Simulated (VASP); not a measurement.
# ZnBr2 (R3m) in VASP: notebook

The runs below take ZnBr2 through single point, with PBE.

Everything below comes from runs of VASP 6.6.1. Logs are shortened: lines on timing, memory, paths and dates and some standing lists are left out, and cuts for length are marked.

### 1 The cell of the first run

It takes space group R3m (No. 160, trigonal). The conventional cell has a = 3.628 Å, b = 3.628 Å, c = 19.642 Å, α = 90.00°, β = 90.00°, γ = 120.00°. Zn (site symmetry 3m) has 6 Br at 2.66 Å and 6 Zn at 3.63 Å within 3.7 Å. Within 3.7 Å of Br (site symmetry 3m) lie 3 Zn at 2.66 Å and 7 Br at 3.26 to 3.63 Å. Br (site symmetry 3m) has 3 Zn at 2.66 Å and 7 Br at 3.26 to 3.63 Å within 3.7 Å.

### 2 Single point, PBE

INCAR

```
ALGO     = Normal         # electronic algorithm
EDIFF    = 1E-6           # SCF threshold, eV
ENCUT    = 500            # plane-wave cutoff, eV
GGA      = PE             # functional
GGA_COMPAT= False        
ISIF     = 2              # what is computed and relaxed
ISMEAR   = -1             # smearing method
LASPH    = True           # aspherical terms in the spheres
LCHARG   = False          # write CHGCAR
LREAL    = False          # projectors in reciprocal space
LWAVE    = False          # write WAVECAR
NBANDS   = 20             # bands
NELM     = 120            # most SCF steps
PREC     = Accurate       # precision mode
SIGMA    = 0.2            # smearing width, eV
```

KPOINTS

```
k-points
0
Gamma
  6 6 6
```

POSCAR

```
ZnBr2
1.0
    1.8140475658      1.0473408504      6.5474462509
   -1.8140475658      1.0473408504      6.5474462509
    0.0000000000     -2.0946817008      6.5474462509
Zn Br
1 2
Direct
    0.0000027675      0.0000027675      0.0000027675
    0.4164380181      0.4164380181      0.4164380181
    0.2502258811      0.2502258811      0.2502258811
```

Potentials or basis: VASP PAW PBE potentials, release 64 (Zn, Br).

Command:

```bash
$ cat potpaw_PBE.64/Zn/POTCAR potpaw_PBE.64/Br/POTCAR > POTCAR
$ mpirun -np 1 vasp_std > vasp.out
```

OUTCAR:

```text
EDIFF = 1E-6
   ENCUT = 500
   GGA = PE
   ISIF = 2
   ISMEAR = -1
   LASPH = True
   LREAL = False
   NELM = 120
   PREC = Accurate

 ion  position               nearest neighbor table
   1  0.000  0.000  0.000-   2 2.66   2 2.66   2 2.66   3 2.66   3 2.66   3 2.66
   2  0.416  0.416  0.416-   1 2.66   1 2.66   1 2.66
   3  0.250  0.250  0.250-   1 2.66   1 2.66   1 2.66

  LATTYP: Found a trigonal (rhomboedric) cell.
 ALAT       =     6.8743540668
 COS(alpha) =     0.8607280865

  Lattice vectors:

 A1 = (   1.8140475658,   1.0473408504,   6.5474462509)
 A2 = (  -1.8140475658,   1.0473408504,   6.5474462509)
 A3 = (   0.0000000000,  -2.0946817008,   6.5474462509)

Analysis of symmetry for initial positions (statically):
=====================================================================
 Subroutine PRICEL returns:
 Original cell was already a primitive cell.

 Routine SETGRP: Setting up the symmetry group for a
 trigonal (rhombohedral) supercell.

 Subroutine GETGRP returns: Found  6 space group operations
 (whereof  6 operations were pure point group operations)
 out of a pool of 12 trial point group operations.

The static configuration has the point symmetry C_3v.

Analysis of symmetry for dynamics (positions and initial velocities):
=====================================================================
 Subroutine PRICEL returns:
 Original cell was already a primitive cell.

 Routine SETGRP: Setting up the symmetry group for a
 trigonal (rhombohedral) supercell.

 Subroutine GETGRP returns: Found  6 space group operations
 (whereof  6 operations were pure point group operations)
 out of a pool of 12 trial point group operations.

The dynamic configuration has the point symmetry C_3v.

 Subroutine INISYM returns: Found  6 space group operations
 (whereof  6 operations are pure point group operations),
 and found     1 'primitive' translations

----------------------------------------------------------------------------------------

                                     Primitive cell

  volume of cell :      74.6380

  direct lattice vectors                    reciprocal lattice vectors
     1.814047566  1.047340850  6.547446251     0.275626731  0.159133167  0.050910434
    -1.814047566  1.047340850  6.547446251    -0.275626731  0.159133167  0.050910434
     0.000000000 -2.094681701  6.547446251     0.000000000 -0.318266334  0.050910434

  length of vectors
     6.874354067  6.874354067  6.874354067     0.322312476  0.322312476  0.322312476

  position of ions in fractional coordinates (direct lattice)
     0.000002767  0.000002767  0.000002767
     0.416438018  0.416438018  0.416438018
     0.250225881  0.250225881  0.250225881

  ion indices of the primitive-cell ions
   primitive index   ion index
                 1           1
                 2           2
                 3           3

----------------------------------------------------------------------------------------

 KPOINTS: k-points

Automatic generation of k-mesh.
 Grid dimensions read from file:
 generate k-points for:    6    6    6

 Generating k-lattice:

  Cartesian coordinates                     Fractional coordinates (reciprocal lattice)
     0.045937788  0.026522195  0.008485072     0.166666667  0.000000000 -0.000000000
    -0.045937788  0.026522195  0.008485072     0.000000000  0.166666667 -0.000000000
     0.000000000 -0.053044389  0.008485072    -0.000000000 -0.000000000  0.166666667

  Length of vectors
     0.053718746  0.053718746  0.053718746

  Shift w.r.t. Gamma in fractional coordinates (k-lattice)
     0.000000000  0.000000000  0.000000000

 Subroutine IBZKPT returns following result:
 ===========================================

 Found     32 irreducible k-points:

 Following reciprocal coordinates:
            Coordinates               Weight
  0.000000  0.000000  0.000000      1.000000
  0.166667 -0.000000 -0.000000      6.000000
  0.333333 -0.000000  0.000000      6.000000
  0.500000  0.000000 -0.000000      3.000000
  0.166667  0.166667 -0.000000      6.000000
  0.333333  0.166667 -0.000000     12.000000
[... 16 lines left out ...]
  0.500000  0.500000  0.166667      6.000000
 -0.333333  0.500000  0.166667     12.000000
 [... further k-points ...]
   k-points           NKPTS =     32   k-points in BZ     NKDIM =     32   number of bands    NBANDS=     20
   number of dos      NEDOS =    301   number of ions     NIONS =      3
   total plane-waves  NPLWV = 125000
   dimension x,y,z NGX =    50 NGY =   50 NGZ =   50
   dimension x,y,z NGXF=   100 NGYF=  100 NGZF=  100
   ions per type =               1   2
   NGX,Y,Z   is equivalent  to a cutoff of  12.09, 12.09, 12.09 a.u.
   NGXF,Y,Z  is equivalent  to a cutoff of  24.18, 24.18, 24.18 a.u.
 SYSTEM =  unknown system
   PREC   = accura    normal or accurate (medium, high low for compatibility)
   ISTART =      0    job   : 0-new  1-cont  2-samecut
   ICHARG =      2    charge: 1-file 2-atom 10-const
   ISPIN  =      1    spin polarized calculation?
   LNONCOLLINEAR =      F non collinear calculations
   LSORBIT =      F    spin-orbit coupling
   LASPH  =      T    aspherical Exc in radial PAW
   ENCUT  =  500.0 eV  36.75 Ry    6.06 a.u.  12.53 12.53 12.53*2*pi/ulx,y,z
   NELM   =    120;   NELMIN=  2; NELMDL= -5     # of ELM steps
   EDIFF  = 0.1E-05   stopping-criterion for ELM
   LREAL  =      F    real-space projection
   EDIFFG = 0.1E-04   stopping-criterion for IOM
   NSW    =      0    number of steps for IOM
   IBRION =     -1    ionic relax: 0-MD 1-quasi-New 2-CG
   NFREE  =      0    steps in history (QN), initial steepest desc. (CG)
   ISIF   =      2    stress and relaxation
   ISYM   =      2    0-nonsym 1-usesym 2-fastsym
   POTIM  = 0.5000    time-step for ionic-motion
   TEBEG  =    0.0;   TEEND  =   0.0 temperature during run
   PSTRESS=    0.0 pullay stress
   NELECT =      26.0000    total number of electrons
   NUPDOWN=      -1.0000    fix difference up-down
   EMIN   =  10.00;   EMAX   =-10.00  energy-range for DOS
   EFERMI =   0.00;   METHOD = LEGACY
   ISMEAR =    -1;   SIGMA  =   0.20  broadening in eV -4-tet -1-fermi 0-gaus
   EFERMI_NEDOS =   21; number of points for ismear=-14 and -15
   IALGO  =     38    algorithm
   IMIX   =      4    mixing-type and parameters
     AMIX     =   0.40;   BMIX     =  1.00
     AMIX_MAG =   1.60;   BMIX_MAG =  1.00
  volume/ion in A,a.u.               =      24.88       167.89
  Fermi-wavevector in a.u.,A,eV,Ry     =   1.151894  2.176765 18.053034  1.326861
  Thomas-Fermi vector in A             =   2.288549
   LORBIT       =      0    0 simple, 1 ext, 2 COOP (PROOUT), +10 PAW based schemes
   GGA     = PE    functional components
   LHFCALC =     F    Hartree Fock is set to
   AEXX    =    0.0000 exact exchange contribution
   IVDW    =     0    specifies the selected vdW correction
   LEPSILON=     F    determine dielectric tensor
   LRPA    =     F    only Hartree local field effects (RPA)
 non-spin polarized calculation
  energy-cutoff  :      500.00
  volume of cell :       74.64
 maximum number of plane-waves:      1937
   NGX = 25   NGY = 25   NGZ = 25

 number of electron      25.9999997 magnetization

 Free energy of the ion-electron system (eV)
  ---------------------------------------------------
  ext. energy  EPLUGINS =         0.00000000
  ---------------------------------------------------
  free energy    TOTEN  =        -6.28508972 eV

  energy without entropy =       -6.28335772  energy(sigma->0) =       -6.28422372

 E-fermi :   2.2620     XC(G=0):  -9.0696

 val. band max:        0.8657215820   @ k =   0.5000   0.5000   0.5000
 cond. band min:       3.1678731582   @ k =   0.0000   0.0000   0.0000
 fundamental gap:      2.3021515762
 Fermi energy:         2.2619660665

 k-point     1 :       0.0000    0.0000    0.0000
  band No.  band energies     occupation
      1     -13.8477      2.00000
      2     -13.0779      2.00000
      3      -5.2196      2.00000
      4      -5.1096      2.00000
      5      -5.1096      2.00000
      6      -4.9844      2.00000
[... 12 lines left out ...]
     19      10.9182      0.00000
     20      12.3367      0.00000

 k-point     2 :       0.1667   -0.0000   -0.0000
  band No.  band energies     occupation
      1     -13.6804      2.00000
      2     -12.9658      2.00000
      3      -5.1970      2.00000
      4      -5.0618      2.00000
      5      -5.0545      2.00000
      6      -5.0078      2.00000
[... 12 lines left out ...]
     19      10.6754      0.00000
     20      11.3431      0.00000

 k-point     3 :       0.3333   -0.0000    0.0000
  band No.  band energies     occupation
      1     -13.3077      2.00000
      2     -12.7258      2.00000
      3      -5.2198      2.00000
      4      -5.0553      2.00000
      5      -5.0011      2.00000
      6      -4.9590      2.00000
[... 12 lines left out ...]
     19      11.2429      0.00000
     20      12.1755      0.00000

 k-point     4 :       0.5000    0.0000   -0.0000
  band No.  band energies     occupation
      1     -13.0964      2.00000
      2     -12.5973      2.00000
      3      -5.1916      2.00000
      4      -5.0794      2.00000
      5      -5.0087      2.00000
      6      -4.9641      2.00000
[... 12 lines left out ...]
     19      11.7840      0.00000
     20      11.8957      0.00000

 k-point     5 :       0.1667    0.1667   -0.0000
  band No.  band energies     occupation
      1     -13.6710      2.00000
      2     -12.9787      2.00000
      3      -5.1929      2.00000
      4      -5.0620      2.00000
      5      -5.0531      2.00000
      6      -5.0074      2.00000
[... 12 lines left out ...]
     19      10.8685      0.00000
     20      11.3256      0.00000
[... 353 lines left out ...]
      6      -4.9435      2.00000
[... 12 lines left out ...]
     19      11.2079      0.00000
     20      11.7829      0.00000

 k-point    22 :      -0.1667    0.3333    0.1667
  band No.  band energies     occupation
      1     -13.0919      2.00000
      2     -12.6099      2.00000
      3      -5.1607      2.00000
      4      -5.1502      2.00000
      5      -4.9613      2.00000
      6      -4.9317      2.00000
[... 12 lines left out ...]
     19      10.8500      0.00000
     20      12.6459      0.00000

 k-point    23 :       0.5000    0.5000    0.1667
  band No.  band energies     occupation
      1     -13.2317      2.00000
      2     -12.8197      2.00000
      3      -5.1934      2.00000
      4      -5.0533      2.00000
      5      -5.0202      2.00000
      6      -4.9595      2.00000
[... 12 lines left out ...]
     19      10.8576      0.00000
     20      12.1404      0.00000

 k-point    24 :      -0.3333    0.5000    0.1667
  band No.  band energies     occupation
      1     -13.0494      2.00000
      2     -12.6606      2.00000
      3      -5.1590      2.00000
      4      -5.1249      2.00000
      5      -4.9617      2.00000
      6      -4.9478      2.00000
[... 12 lines left out ...]
     19      10.7500      0.00000
     20      11.8796      0.00000

 [... further k-points ...]

------------------------ aborting loop because EDIFF is reached ----------------------------------------

  FORCE on cell =-STRESS in cart. coord.  units (eV):
  Direction    XX          YY          ZZ          XY          YZ          ZX
  --------------------------------------------------------------------------------------
  -------------------------------------------------------------------------------------
  Total        1.1994311      1.1994311      1.2290160      0.0000000     -0.0000000      0.0000000
  in kB       25.7469610     25.7469610     26.3820300      0.0000000     -0.0000000      0.0000000
  external PRESSURE =      25.9586507 kB  Pullay stress =       0.0000000 kB

 VOLUME and BASIS-vectors are now :
 -----------------------------------------------------------------------------
  energy-cutoff  :      500.00
  volume of cell :       74.64
      direct lattice vectors                 reciprocal lattice vectors
     1.814047566  1.047340850  6.547446251     0.275626731  0.159133167  0.050910434
    -1.814047566  1.047340850  6.547446251    -0.275626731  0.159133167  0.050910434
     0.000000000 -2.094681701  6.547446251     0.000000000 -0.318266334  0.050910434

 POSITION                                       TOTAL-FORCE (eV/Angst)
 -----------------------------------------------------------------------------------
      0.00000      0.00000      0.00005         0.000000     -0.000000     -0.000380
      0.00000      0.00000      8.17982         0.000000      0.000000      0.123478
      0.00000      0.00000      4.91502         0.000000     -0.000000     -0.123098
 -----------------------------------------------------------------------------------
    total drift:                                0.000000     -0.000000     -0.000027

  FREE ENERGIE OF THE ION-ELECTRON SYSTEM (eV)
  ---------------------------------------------------
  free  energy   TOTEN  =        -6.2850897170 eV

  energy  without entropy=       -6.2833577203  energy(sigma->0) =       -6.28422372
```

Wall time 74 s (1 thread of Intel Xeon 8481C, shared host); peak memory 0.35 GiB.

What came out:

| Quantity | Value |
| --- | --- |
| Free energy | -6.2851 eV |
| Pressure | 2.6 GPa |
| Largest force | 0.123 eV/Å |
| Band gap on the k mesh | 2.30 eV (least direct gap 2.40 eV) |

Forces in eV/Å, atoms in the order of the input:
```
Zn   0.000  0.000  0.000
Br   0.000  0.000  0.123
Br   0.000  0.000 -0.123
```

Levels at points of the mesh, in eV from the valence-band top:
```
           k point  band 10  band 11  band 12  band 13  band 14  band 15  band 16  band 17
(0.00, 0.00, 0.00)    -0.42    -0.42    -0.10    -0.10     2.30     6.39     8.06     8.06
(0.50, 0.00, 0.00)    -2.95    -1.48    -0.68    -0.28     2.61     4.75     6.74     8.44
(0.50, 0.50, 0.00)    -2.79    -1.63    -0.72    -0.47     2.96     5.07     6.76     7.91
(0.50, 0.50, 0.50)    -0.50    -0.50     0.00     0.00     3.30     5.90     8.00     8.00
```

### 3 Single point, PBE

INCAR

```
SYSTEM = ZnBr2
  PREC = Accurate
  ENCUT = 500
  EDIFF = 1E-6
  ISMEAR = 1
  SIGMA = 0.001
  LREAL = .FALSE.
  LASPH = .TRUE.
  NELM = 120
  ALGO = Normal
  ISIF = 2
  LWAVE = .FALSE.
  LCHARG = .FALSE.
  GGA = PE
  NBANDS = 20
  GGA_COMPAT = .FALSE.
```

KPOINTS

```
regular mesh
0
G
  6 6 6
  0 0 0
```

POSCAR is that of step 2.

Potentials or basis: VASP PAW PBE potentials, release 64 (Zn, Br).

Command:

```bash
$ cat potpaw_PBE.64/Zn/POTCAR potpaw_PBE.64/Br/POTCAR > POTCAR
$ mpirun -np 1 vasp_std > vasp.out
```

Wall time 1.7 min (1 thread of Intel Xeon 8481C, shared host); peak memory 0.35 GiB.

The run converged. Its results:

```yaml
Free_energy: -6.2849 eV
Pressure: 2.6 GPa
Largest_force: 0.123 eV/Å
Band_gap_on_the_k_mesh: 2.30 eV (least direct gap 2.40 eV)
```

Forces on the atoms (eV/Å):
```
Zn   0.000  0.000  0.000
Br   0.000  0.000  0.123
Br   0.000  0.000 -0.123
```

Levels at points of the mesh, in eV from the valence-band top:
```tsv
k point	band 11	band 12	band 13	band 14	band 15	band 16
(0.00, 0.00, 0.00)	-0.42	-0.10	-0.10	2.30	6.39	8.06
(0.50, 0.00, 0.00)	-1.48	-0.68	-0.28	2.61	4.75	6.74
(0.50, 0.50, 0.00)	-1.63	-0.72	-0.47	2.96	5.07	6.76
(0.50, 0.50, 0.50)	-0.50	0.00	0.00	3.30	5.90	8.00
```
